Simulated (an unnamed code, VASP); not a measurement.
# SnCl2: VASP beside the unnamed code

One calculation is typed for both programs; each brings its own data sets. How far apart do they land? The structure shown is the end of the unnamed-code relaxation below.

Method: plane waves, with VASP 6.6.1 beside it; PBE, in the unnamed code.

### 1. The structure

The cell holds 9 atoms: 3 Sn and 6 Cl. Cell: a = 4.454 Å, b = 11.366 Å, c = 29.200 Å, α = 90.0°, β = 90.0°, γ = 101.3°. It derives from SnCl2. Vacuum lies along c.

### 2. The unnamed code: relaxation, PBE

The unnamed code runs on its default PAW (the set named soft_2) files.

This run makes the geometry at which the two programs are then compared.

Contents of input.yaml:

```yaml
crystal:
  lattice:
    - [4.2967131704, 0.0, 0.0]
    - [-2.1483565853, 11.163188275, 0.0]
    - [0.0, 0.0, 29.2]
  atoms:
    - { symbol: Sn, position: [0.0205874847, 0.0, 0.3424657534] }
    - { symbol: Sn, position: [0.6563146779, 0.3333333333, 0.3424657534] }
    - { symbol: Sn, position: [0.3230974619, 0.6666666667, 0.3424657534] }
    - { symbol: Cl, position: [0.1290594572, 0.2222222222, 0.3934003927] }
    - { symbol: Cl, position: [0.7924012027, 0.5555555556, 0.3934003927] }
    - { symbol: Cl, position: [0.4118732038, 0.8888888889, 0.3934003927] }
    - { symbol: Cl, position: [0.5229725102, 0.1111111111, 0.2915311141] }
    - { symbol: Cl, position: [0.2370352939, 0.4444444444, 0.2915311141] }
    - { symbol: Cl, position: [0.9066593999, 0.7777777778, 0.2915311141] }
  periodic: [true, true, false]
kpoints:
  mp_grid: { grid: [6, 6, 1] }
hamiltonian:
  xc: pbe
scf:
  occupations: { method: fixed }
output:
  forces: true
  stress: true
  eigenvalues: true
relax:
  adjacent_minimum: "off"
  f_tol: 0.002
  max_steps: 120
  cell: { stress_2d_tol: 0.005 }
```

Launch:

```sh
$ dft run input.yaml --threads 8 --pin off --max-ram 14336MiB --backend cpu --events-out ev --progress --plain --runs-dir out
```

Numbers of over 12 decimals in the logs are rounded to 6 here.

What it wrote:

```text
Engine: dft, aarch64-unknown-linux-gnu
Pseudopotentials: kind: paw
Pseudopotential: Sn, paw, valence charge 14, recommended cutoff 420 eV (normal), Sn.paw
Pseudopotential: Cl, paw, valence charge 7, recommended cutoff 420 eV (normal), Cl.paw
Functional definition: PBE
  parameter kappa = 0.804
  parameter beta = 0.066725
  exchange = pbe_x(kappa = kappa, mu = beta*pi^2/3)
  correlation = pbe_c(beta = beta)
Crystal: 9 atoms, lattice volume = 1400.579 Å³
Basis set: ecut = 420 eV, 27283 PW (Γ), exchange–correlation on 60×160×400 points (8 copies of the dense FFT grid, shifted against one another)
Bands: 51, of which v1, the nominal top of the filled ones, is band 42 counted from 1 (41 counted from 0)
Symmetry: 1 space group operations
Space group: P1 (ITA 1), of the structure as read, at distance tolerance 1.1e-4 Å
k-points: 20 of 36 (time reversal used)
Non-local potential: Sn, projectors of the file, l = 0: 2, l = 1: 2, l = 2: 2, l = 3: 2
Non-local potential: Cl, projectors of the file, l = 0: 2, l = 1: 2, l = 2: 2
PAW form: soft (Blöchl's): semilocal exchange-correlation on the pseudo side does not see the compensation charge
PAW one-centre angular grid: Sn, 590 points (default); XC on 64 Gauss nodes
PAW one-centre angular grid: Cl, 110 points (default); XC on 64 Gauss nodes
Initial density: superposition of atomic densities (neutral atoms: chi_scale 0, normalization atom), corrected by the library's trained network
Initial wavefunctions: pseudopotential atomic-orbital guess
Functional: x = pbe(κ = 0.804, μ = 0.219515), c = pbe(β = 0.066725)
SCF iter   1: F=—  HF=-24558.454834 eV  |F-HF|=—  |Δ(HF+E_count)|=         —  Δρ=3.65e-4  dr2=5.43e-3  ethr=1.77e-3  ⟨swp⟩=5.8  Hψ=3859  notcnv=0  defer=135
preconditioner: auto → Resta (q_TF=auto, 1.707 Å⁻¹)  ε∞=1.6  [insulator: Δε(μ)=2.392 eV  Ē_g=9.266 eV  n_scr=112 (ndim 8)  ℏωp=7.3 eV  f_vac=0.780  ε∞_Penn≈1.6  vacuum switching on, ρ_ref=6.2e-3 e/Å³]
SCF iter   2: F=—  HF=-24558.452523 eV  |F-HF|=—  |Δ(HF+E_count)|=   2.31e-3  Δρ=2.41e-4  dr2=9.38e-4  ethr=6.46e-6  ⟨swp⟩=4.5  Hψ=2988  notcnv=0  defer=140
SCF iter   3: F=—  HF=-24558.452925 eV  |F-HF|=—  |Δ(HF+E_count)|=   4.01e-4  Δρ=7.54e-5  dr2=1.43e-4  ethr=1.12e-6  ⟨swp⟩=2.5  Hψ=1837  notcnv=0  defer=140
SCF iter   4: F=—  HF=-24558.453027 eV  |F-HF|=—  |Δ(HF+E_count)|=   1.02e-4  Δρ=2.96e-5  dr2=2.21e-5  ethr=1.71e-7  ⟨swp⟩=3.4  Hψ=1920  notcnv=0  defer=140
SCF iter   5: F=—  HF=-24558.452683 eV  |F-HF|=—  |Δ(HF+E_count)|=   3.43e-4  Δρ=1.33e-5  dr2=3.48e-6  ethr=2.63e-8  ⟨swp⟩=3.4  Hψ=2081  notcnv=0  defer=139
SCF iter   6: F=—  HF=-24558.452684 eV  |F-HF|=—  |Δ(HF+E_count)|=   4.44e-7  Δρ=6.95e-6  dr2=1.99e-6  ethr=4.14e-9  ⟨swp⟩=3.5  Hψ=2064  notcnv=0  defer=139
SCF iter   7: F=—  HF=-24558.452683 eV  |F-HF|=—  |Δ(HF+E_count)|=   2.42e-7  Δρ=2.11e-6  dr2=1.24e-7  ethr=2.36e-9  ⟨swp⟩=2.6  Hψ=1392  notcnv=0  defer=139
SCF iter   8: F=-24558.452683 eV  HF=-24558.452683 eV  |F-HF|=2.29e-8  |Δ(HF+E_count)|=   2.32e-9  Δρ=8.98e-7  dr2=8.70e-9  ethr=1.19e-10  ⟨swp⟩=19.4  Hψ=5787  notcnv=0
SCF 1 converged in 8 iterations: F = -24558.452683 eV  dr2 = 8.70e-9
  greatest PAW one-centre occupation: 0.993 electrons in one spin orbital (limit 2), on the Sn atom at site 2 (counted from 0), in its partial waves of l = 2
relax step   1: F+E_penalty+E_count = -24558.45268350 eV  Δ(F+E_penalty+E_count) = +0.000e0 eV  max|allowed force component| = 6.364e-2 eV/Å  Δτ_max = 0.0000 Å  P = +0.163 N/m  Ω = 1400.579 Å³  fix = [c, alpha, beta]  reactions: c +0.000 N/m; alpha +0.000, beta +0.000 N/m/rad  (8 SCF iters, dr2 threshold 1.00e-7 eV, accepted)
[...]
relax step  18: F+E_penalty+E_count = -24558.50354197 eV  Δ(F+E_penalty+E_count) = +3.679e-6 eV  max|allowed force component| = 1.425e-3 eV/Å  Δτ_max = 0.0045 Å  P = -0.001 N/m  Ω = 1449.772 Å³  energy of the carried Pulay correction = -8.548e-4 eV  fix = [c, alpha, beta]  reactions: c +0.000 N/m; alpha -0.000, beta -0.000 N/m/rad  (11 SCF iters, accepted)
[...]
relax step  19: F+E_penalty+E_count = -24558.50459609 eV  Δ(F+E_penalty+E_count) = -1.054e-3 eV  max|allowed force component| = 1.508e-3 eV/Å  Δτ_max = 0.0000 Å  P = +0.001 N/m  Ω = 1449.772 Å³  fix = [c, alpha, beta]  reactions: c -0.000 N/m; alpha -0.000, beta -0.000 N/m/rad  stress off target by 2.20e-3 N/m on what of the cell is left free  SCF on the basis re-selected at this cell (its energy is not comparable with the rows above)  (8 SCF iters)
basis re-selected at this cell: Δ(F+E_penalty+E_count) = -1.054e-3 eV, ΔP = +0.001 N/m vs the last step (what re-selecting the basis moved, of the pressure what is left beyond the Pulay correction that the steps carried, after the strain that the cell walked since its last selection, with what the two solves' SCF thresholds leave and, on support functions, any second-order correction that the steps lacked; it is no m [...]
SCF converged after 8 iterations
Free energy (F): -24558.504596 eV
Harris-Foulkes:  -24558.504596 eV  (|F-HF|=2.35e-9)
Internal energy: -24558.504596 eV  (E = F + TS)
E sigma→0 (E₀):  -24558.504596 eV
Fermi energy:    -6.676423 eV
--- Per-component energies (eV) ---
  E_band       = -1452.376594
  E_kinetic    = 1513.912287
  E_local      = -81633.962150  (includes V_loc(G=0)·N_el)
  E_nonlocal   = 71.209101
  E_hartree    = 40317.322290
  E_xc         = -1790.614074
  E_vxc        = -1017.998872  (∫ρ·V_xc dr)
  E_paw        = -16348.093052  (= ΣΔE_a)
  E_vpaw       = -1020.182102  (= ΣTr[D̂ρ^β])
  E_aug_tail   = 0.000543  (compensation charges beyond the density's cutoff)
  E_ewald      = 33311.720459
  E_smearing   = -0.000000  (= −TS)
  E_closure    = 0.000000  (closes the sum)
  Σ components = -24558.504596   (vs F -24558.504596, Δ=0.00e0)
--- Forces (eV/Å), atoms counted from 1 ---
  atom   1  Sn     0.00050940     0.00013137    -0.00030469
  atom   2  Sn    -0.00063249     0.00138456    -0.00020007
  atom   3  Sn    -0.00078180    -0.00149493    -0.00053709
  atom   4  Cl    -0.00029589     0.00054999     0.00053689
  atom   5  Cl     0.00052036    -0.00042325    -0.00113067
  atom   6  Cl    -0.00012559     0.00008476    -0.00014672
  atom   7  Cl     0.00014093    -0.00024758     0.00028929
  atom   8  Cl     0.00056847     0.00054251     0.00150826
  atom   9  Cl     0.00009656    -0.00052742    -0.00001517
  max |Σ_I F_I| component: 3.78e-8 eV/Å
--- 2D stress c σ (N/m, compression-positive) ---
        0.002198      -0.000106       0.000000
       -0.000106      -0.000902       0.000000
        0.000000       0.000000      -0.000000
  P = ½ c Tr σ = 0.0006 N/m
--- Band table (eV; the first three rows and the last of 20) ---
  k-point 0: bands = [... 38 lower, -8.0904, -7.6608, -7.1220, -7.0920, -4.1775, -3.4454, -3.2803, -2.6224, ... 5 higher]
  k-point 1: bands = [... 38 lower, -8.0868, -7.5988, -7.1343, -7.0945, -4.1258, -3.4424, -3.2875, -2.6447, ... 5 higher]
  k-point 2: bands = [... 38 lower, -8.0803, -7.4765, -7.1524, -7.1182, -3.9990, -3.4372, -3.3207, -2.7728, ... 5 higher]
  k-point 19: bands = [... 38 lower, -8.1166, -7.1937, -7.0604, -6.6827, -3.3179, -2.9855, -2.7564, -2.3352, ... 5 higher]
--- Relaxed structure (18 steps of the walk, 17 accepted, 1 SCFs on fresh bases) ---
  F+E_penalty+E_count = -24558.50459609 eV   max|allowed force component| = 1.508e-3 eV/Å   (the final SCF, on the basis selected at the relaxed cell)
  cell:  # Å, volume = 1449.7717 Å³
    - [4.454471, 0.000266649, 0]
    - [-2.226543, 11.145908, 0]
    - [0, 0, 29.2]
  atoms:
    - { symbol: Sn, position: [0.029579, 5.2127938070984764e-8, 0.342483] }
    - { symbol: Sn, position: [0.642206, 0.338009, 0.330750] }
    - { symbol: Sn, position: [0.304200, 0.662000, 0.354169] }
    - { symbol: Cl, position: [0.166095, 0.242476, 0.382573] }
    - { symbol: Cl, position: [0.795379, 0.516600, 0.393883] }
    - { symbol: Cl, position: [0.385415, 0.910452, 0.398480] }
    - { symbol: Cl, position: [0.474830, 0.089466, 0.286468] }
    - { symbol: Cl, position: [0.278827, 0.483407, 0.291025] }
    - { symbol: Cl, position: [0.923470, 0.757591, 0.302360] }
```

Wall time 6.2 min (8 threads of Arm Neoverse V2, shared host).

The column dr2 measures how far the density is from self-consistency, as an energy; F and HF (Harris–Foulkes) agree once it is small.

### 3. VASP: single point, PBE

The same cell, functional and mesh now go to VASP, with its own data sets.

Lines of VASP's logs that name or quote its potential files are left out.

Contents of INCAR:

```
SYSTEM = SnCl2
PREC = Accurate
ENCUT = 400
EDIFF = 1E-06
NELM = 120
ISMEAR = 0
SIGMA = 0.01
LREAL = .FALSE.
ALGO = Normal
GGA = PE
NBANDS = 52
LORBIT = 11
LWAVE = .FALSE.
LCHARG = .FALSE.
ISIF = 2
LDIPOL = .TRUE.
IDIPOL = 3
DIPOL = 0.5 0.5 0.342
LVHAR = .TRUE.
LASPH = .TRUE.
GGA_COMPAT = .FALSE.
EFERMI = MIDGAP
NELMDL = -8
KPAR = 2
```

Contents of POSCAR:

```
SnCl2
1.0
    4.4544705640      0.0002666486      0.0000000000
   -2.2265425087     11.1459083469      0.0000000000
    0.0000000000      0.0000000000     29.2000000000
Sn Cl
3 6
Direct
    0.0295790482      0.0000000521      0.3424826977
    0.6422062566      0.3380086862      0.3307503699
    0.3041997466      0.6619997939      0.3541691699
    0.1660950666      0.2424756860      0.3825734562
    0.7953792806      0.5166002110      0.3938825305
    0.3854146313      0.9104517072      0.3984802453
    0.4748299101      0.0894660167      0.2864678170
    0.2788269365      0.4834070261      0.2910253474
    0.9234698156      0.7575908207      0.3023601467
```

Contents of KPOINTS:

```
Automatic mesh
0
Gamma
6 6 1
0 0 0
```

PAW data sets: Sn_d and Cl (PBE family, release 64).

Launch:

```sh
$ mpirun -np 2 vasp_std
```

What it wrote:

```text
[banner, memory and clock lines left out]
running    2 mpi-ranks, on    1 nodes
 distrk:  each k-point on    1 cores,    2 groups
 distr:  one band on    1 cores,    1 groups

 POSCAR found type information on POSCAR SnCl
 POSCAR found :  2 types and       9 ions
 LDA part: xc-table for (Slater+PW92), standard interpolation
 POSCAR, INCAR and KPOINTS ok, starting setup
 FFT: planning ... GRIDC
 FFT: planning ... GRID_SOFT
 FFT: planning ... GRID
 WAVECAR not read
 entering main loop
       N       E                     dE             d eps       ncg     rms          rms(c)
DAV:   1     0.700491651370E+03    0.70049E+03   -0.27962E+04  2504   0.962E+02
DAV:   2     0.120862967136E+03   -0.57963E+03   -0.56900E+03  2968   0.240E+02
DAV:   3    -0.245775240206E+02   -0.14544E+03   -0.14399E+03  2472   0.121E+02
DAV:   4    -0.329319264976E+02   -0.83544E+01   -0.82673E+01  2500   0.389E+01
DAV:   5    -0.331543597413E+02   -0.22243E+00   -0.22177E+00  2468   0.685E+00
DAV:   6    -0.331635722781E+02   -0.92125E-02   -0.92107E-02  2760   0.145E+00
DAV:   7    -0.331637826347E+02   -0.21036E-03   -0.21035E-03  2732   0.207E-01
DAV:   8    -0.331637928185E+02   -0.10184E-04   -0.10183E-04  2884   0.400E-02    0.898E+00
DAV:   9    -0.314178064061E+02    0.17460E+01   -0.30382E+00  2888   0.913E+00    0.577E+00
DAV:  10    -0.313573409907E+02    0.60465E-01   -0.92964E-01  2536   0.360E+00    0.276E+00
DAV:  11    -0.313684604609E+02   -0.11119E-01   -0.12873E-01  2440   0.204E+00    0.436E-01
DAV:  12    -0.313679071335E+02    0.55333E-03   -0.15673E-02  2644   0.702E-01    0.226E-01
DAV:  13    -0.313694503939E+02   -0.15433E-02   -0.27475E-03  2412   0.193E-01    0.133E-01
DAV:  14    -0.313710567725E+02   -0.16064E-02   -0.91158E-04  2200   0.137E-01    0.407E-02
[...]
DAV:  19    -0.313728188829E+02   -0.11517E-03   -0.16158E-05  2192   0.111E-02    0.360E-03
DAV:  20    -0.313728683845E+02   -0.49502E-04   -0.26270E-06  1840   0.479E-03    0.227E-03
DAV:  21    -0.313729076377E+02   -0.39253E-04   -0.39524E-06  1888   0.437E-03    0.129E-03
DAV:  22    -0.313729221054E+02   -0.14468E-04   -0.74816E-07  1672   0.254E-03    0.661E-04
DAV:  23    -0.313729277224E+02   -0.56170E-05   -0.23125E-07  1576   0.175E-03    0.407E-04
DAV:  24    -0.313729307425E+02   -0.30201E-05   -0.12385E-07  1516   0.123E-03    0.229E-04
DAV:  25    -0.313729321143E+02   -0.13718E-05   -0.51051E-08  1448   0.103E-03    0.128E-04
DAV:  26    -0.313729329025E+02   -0.78821E-06   -0.15007E-08  1280   0.698E-04
   1 F= -.31372933E+02 E0= -.31372933E+02  d E =0.000000E+00
```

OUTCAR, selected parts (step 3):

```text
ion  position               nearest neighbor table
   1  0.030  0.000  0.342-   7 2.62   6 2.62   9 2.95   4 2.95
   2  0.642  0.338  0.331-   4 2.66   5 2.73   8 2.78   7 3.06   4 3.15   8 3.21
   3  0.304  0.662  0.354-   9 2.66   8 2.73   5 2.78   6 3.06   9 3.15   5 3.21
   4  0.166  0.242  0.383-   2 2.66   1 2.95   2 3.15
   5  0.795  0.517  0.394-   2 2.73   3 2.78   3 3.21
   6  0.385  0.910  0.398-   1 2.62   3 3.06
   7  0.475  0.089  0.286-   1 2.62   2 3.06
   8  0.279  0.483  0.291-   3 2.73   2 2.78   2 3.21
   9  0.923  0.758  0.302-   3 2.66   1 2.95   3 3.15

  LATTYP: Found a simple monoclinic cell.
 ALAT       =     4.4544705720
 B/A-ratio  =     6.5552122364
 C/A-ratio  =     2.5516216485
 COS(beta)  =    -0.1958341639

 Subroutine GETGRP returns: Found  1 space group operations
 (whereof  1 operations were pure point group operations)

The static configuration has the point symmetry C_1 .

 Found     20 irreducible k-points:

   k-points           NKPTS =     20   k-points in BZ     NKDIM =     20   number of bands    NBANDS=     52

   dimension x,y,z NGX =    30 NGY =   80 NGZ =  192
   dimension x,y,z NGXF=    60 NGYF=  160 NGZF=  384

   ENCUT  =  400.0 eV  29.40 Ry    5.42 a.u.   7.26 18.54 47.62*2*pi/ulx,y,z

   NELECT =      84.0000    total number of electrons

 k-points in reciprocal lattice and weights: Automatic mesh
   0.00000000  0.00000000  0.00000000       0.028
   0.16666667  0.00000000  0.00000000       0.056
   0.33333333  0.00000000  0.00000000       0.056
   0.50000000  0.00000000  0.00000000       0.028
  -0.00000000  0.16666667  0.00000000       0.056
   0.16666667  0.16666667  0.00000000       0.056
   0.33333333  0.16666667  0.00000000       0.056
   0.50000000  0.16666667  0.00000000       0.056
  -0.33333333  0.16666667  0.00000000       0.056
[...]
0.33333333  0.50000000  0.00000000       0.056
   0.50000000  0.50000000  0.00000000       0.028

 dipolmoment           0.000000      0.000000     -0.000108 electrons x Angstroem

 average (electrostatic) potential at core
       1-111.1023       2-111.4084       3-111.4088       4 -99.6598       5 -99.7094
       6 -99.2883       7 -99.2878       8 -99.7090       9 -99.6601

 E-fermi :  -3.8428

 k-point     1 :       0.0000    0.0000    0.0000
  band No.  band energies     occupation
    ...
     38      -6.6314      2.00000
     39      -6.5117      2.00000
     40      -6.0757      2.00000
     41      -5.5364      2.00000
     42      -5.5036      2.00000
     43      -2.5953      0.00000
     44      -1.8596      0.00000
     45      -1.6929      0.00000
     46      -1.0352      0.00000
     47      -0.9901      0.00000
    ...

 k-point     2 :       0.1667    0.0000    0.0000
  band No.  band energies     occupation
    ...
     38      -6.6271      2.00000
     39      -6.5382      2.00000
     40      -5.8092      2.00000
     41      -5.4844      2.00000
     42      -5.3044      2.00000
     43      -2.2271      0.00000
     44      -1.5829      0.00000
     45      -1.3666      0.00000
     46      -1.1031      0.00000
     47      -0.9753      0.00000
    ...

 k-point     3 :       0.3333    0.0000    0.0000
  band No.  band energies     occupation
    ...
     38      -6.6615      2.00000
     39      -6.5448      2.00000
     40      -5.5826      2.00000
     41      -5.4775      2.00000
     42      -5.1216      2.00000
     43      -1.7349      0.00000
     44      -1.5233      0.00000
     45      -1.0919      0.00000
     46      -0.9773      0.00000
     47      -0.6850      0.00000
    ...

  Total       -0.0891632     -0.1066402     -0.0913391     -0.0002109      0.0028107     -0.0011033
  in kB       -0.0985364     -0.1178507     -0.1009411     -0.0002331      0.0031062     -0.0012192
  external PRESSURE =      -0.1057760 kB  Pullay stress =       0.0000000 kB

  energy-cutoff  :      400.00
  volume of cell :     1449.77
      direct lattice vectors                 reciprocal lattice vectors
     4.454470564  0.000266649  0.000000000     0.224490886  0.044845022  0.000000000
    -2.226542509 11.145908347  0.000000000    -0.000005371  0.089717949  0.000000000
     0.000000000  0.000000000 29.200000000     0.000000000  0.000000000  0.034246575

 POSITION                                       TOTAL-FORCE (eV/Angst)
 -----------------------------------------------------------------------------------
      0.13176      0.00001     10.00049        -0.006122      0.000232     -0.000118
      2.10810      3.76759      9.65791         0.001556     -0.001115     -0.003825
     -0.11892      7.37867     10.34174         0.002808      0.001176      0.002898
      0.19998      2.70266     11.17114        -0.002347      0.001087      0.004557
      2.39276      5.75819     11.50137        -0.000508      0.000735      0.003183
     -0.31034     10.14791     11.63562         0.003457     -0.001219      0.002830
      1.91592      0.99731      8.36486         0.003853      0.000931     -0.002717
      0.16570      5.38808      8.49794        -0.000523     -0.000684     -0.002906
      2.42676      8.44428      8.82892        -0.002175     -0.001143     -0.003903
 -----------------------------------------------------------------------------------
    total drift:                                0.000015      0.001291      0.000228

  FREE ENERGIE OF THE ION-ELECTRON SYSTEM (eV)
  ---------------------------------------------------
  free  energy   TOTEN  =       -31.3729329025 eV

  energy  without entropy=      -31.3729329025  energy(sigma->0) =      -31.37293290

 vacuum level on the upper side and lower side of the slab         1.575         1.576

 total charge
# of ion       s       p       d       tot
------------------------------------------
    1        1.452   0.519   9.993  11.964
    2        1.457   0.491   9.990  11.938
    3        1.457   0.491   9.990  11.938
    4        1.605   3.489   0.000   5.095
    5        1.605   3.492   0.000   5.097
    6        1.605   3.495   0.000   5.100
    7        1.605   3.495   0.000   5.100
    8        1.605   3.492   0.000   5.097
    9        1.605   3.489   0.000   5.095
--------------------------------------------------
tot         13.997  22.454  29.974  66.424

[... 3 further parts left out ...]
```

The run ends at a pressure of -0.01 GPa, with forces up to 0.0061 eV/Å.

### 4. Side by side

Known differences besides the potentials themselves: fixed occupations in the unnamed code, narrow Gaussian smearing in VASP; the unnamed code cuts the interaction across the vacuum, VASP repeats the sheet with a dipole correction (LDIPOL); the cutoff is 420 eV in the unnamed code and 400 eV in VASP. Total energies have different zeros and are not compared.

Compared:

```
              quantity  unnamed  VASP  difference
gap on the k mesh (eV)   2.499  2.495      +0.004
```

The largest component of a force difference here is 7 meV/Å. A gap on the mesh is an upper bound, since the band edges may lie between its points. Where the cell holds vacuum, a pressure given here is an average over it and none of the material.

### 5. Outcome

| Quantity | Value |
| --- | --- |
| difference in gap on the k mesh (single point, PBE) | 0.0040 eV |

**Reading.** The difference in gap on the k mesh is 0.0040 eV (single point, PBE), within the 0.08 eV picked in this series as the mark of a large difference. How closely two codes agree says nothing of how well the functional describes the real material.

[Lines on the potential files, build, host, timing and source positions are cut from VASP's logs without a mark.]

[Logs are printed without paths, hosts, clocks, repeated set-up lines and the standing remarks that a program may print on its own settings, such as how far it seeks lower states.]

[Hosts, paths, dates, database ids (printed as entryN), source tags and the programs' standing remarks are cut or masked in the printed files.]

[VASP runs that did not converge can be left out without a line of their own.]
